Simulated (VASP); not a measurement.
Level of theory: PBE GGA, VASP's PBE PAW potentials (set 64) (plane waves; VASP).

Input for VASP

### KPOINTS
```
Automatic mesh
0
Gamma
8 8 4
0 0 0
```

File POSCAR:
```
ZnO
1
    1.6429897530    -2.8030560480     0.0000000000
    1.6429897530     2.8030560480     0.0000000000
    0.0000000000     0.0000000000     5.3047318395
Zn O
2 2
Direct
  0.6666670000   0.3333330000   0.5012495157
  0.3333330000   0.6666670000   0.0012495157
  0.6666670000   0.3333330000   0.8807504843
  0.3333330000   0.6666670000   0.3807504843
```

**INCAR**
```
! general
SYSTEM =ZnO
PREC   =Accurate
ENCUT  =600
LREAL  =.FALSE.
LASPH  =.TRUE.

! electronic loop
EDIFF  =1E-7
NELM   =100
ALGO   =Normal
LMAXMIX=4

! smearing
ISMEAR =0
SIGMA  =0.05

! functional
GGA    =PE

! ions
ISIF   =2

! output
LWAVE  =.FALSE.
LCHARG =.FALSE.
```

POTCAR, in this order: Zn O (PBE.64 set). Program: vasp_std.

The resulting files:

File OSZICAR:
```
       N       E                     dE             d eps       ncg     rms          rms(c)
DAV:   1     0.305923999364E+03    0.30592E+03   -0.20601E+04  2788   0.259E+03
DAV:   2     0.120280074888E+02   -0.29390E+03   -0.28218E+03  2976   0.465E+02
DAV:   3    -0.204100831925E+02   -0.32438E+02   -0.32127E+02  3222   0.162E+02
DAV:   4    -0.210928862611E+02   -0.68280E+00   -0.68184E+00  3090   0.244E+01
DAV:   5    -0.210981574343E+02   -0.52712E-02   -0.52710E-02  3156   0.211E+00    0.146E+01
DAV:   6    -0.177247379047E+02    0.33734E+01   -0.12012E+01  4874   0.739E+01    0.890E+00
DAV:   7    -0.178898359707E+02   -0.16510E+00   -0.26459E+00  2970   0.197E+01    0.532E+00
DAV:   8    -0.179155423858E+02   -0.25706E-01   -0.82933E-01  4188   0.923E+00    0.181E+00
DAV:   9    -0.178511140238E+02    0.64428E-01   -0.18948E-01  4386   0.799E+00    0.339E-01
DAV:  10    -0.178548975189E+02   -0.37835E-02   -0.57576E-02  2814   0.176E+00    0.156E-01
DAV:  11    -0.178548334712E+02    0.64048E-04   -0.16971E-03  3976   0.609E-01    0.387E-02
DAV:  12    -0.178548917784E+02   -0.58307E-04   -0.19674E-04  4074   0.304E-01    0.356E-02
DAV:  13    -0.178548852557E+02    0.65227E-05   -0.45574E-05  3580   0.146E-01    0.123E-02
DAV:  14    -0.178548865015E+02   -0.12458E-05   -0.17213E-05  3084   0.428E-02    0.520E-03
DAV:  15    -0.178548860410E+02    0.46051E-06   -0.20936E-06  3612   0.145E-02    0.149E-03
DAV:  16    -0.178548860482E+02   -0.71959E-08   -0.19099E-07  2044   0.426E-03
   1 F= -.17854886E+02 E0= -.17854886E+02  d E =-.727241E-11
```

**OUTCAR**
```
------------------------ aborting loop because EDIFF is reached ----------------------------------------
  FORCE on cell =-STRESS in cart. coord.  units (eV):
  Direction    XX          YY          ZZ          XY          YZ          ZX
  --------------------------------------------------------------------------------------
  Total        0.4132417      1.2035168      0.2372412      0.0000000      0.0000000      0.0000000
  in kB       13.5504781     39.4641418      7.7793014      0.0000000      0.0000000      0.0000000
  external PRESSURE =      20.2646404 kB  Pullay stress =       0.0000000 kB
  volume of cell :       48.86
      direct lattice vectors                 reciprocal lattice vectors
     1.642989753 -2.803056048  0.000000000     0.304323261 -0.178376740  0.000000000
     1.642989753  2.803056048  0.000000000     0.304323261  0.178376740  0.000000000
     0.000000000  0.000000000  5.304731839     0.000000000  0.000000000  0.188510943
  FREE ENERGIE OF THE ION-ELECTRON SYSTEM (eV)
  ---------------------------------------------------
  free  energy   TOTEN  =       -17.8548860482 eV

  energy  without entropy=      -17.8548860482  energy(sigma->0) =      -17.85488605
```
(Selected blocks of OUTCAR.)

The compound is ZnO in the wurtzite structure. This cell was strained or had an atom moved on purpose.
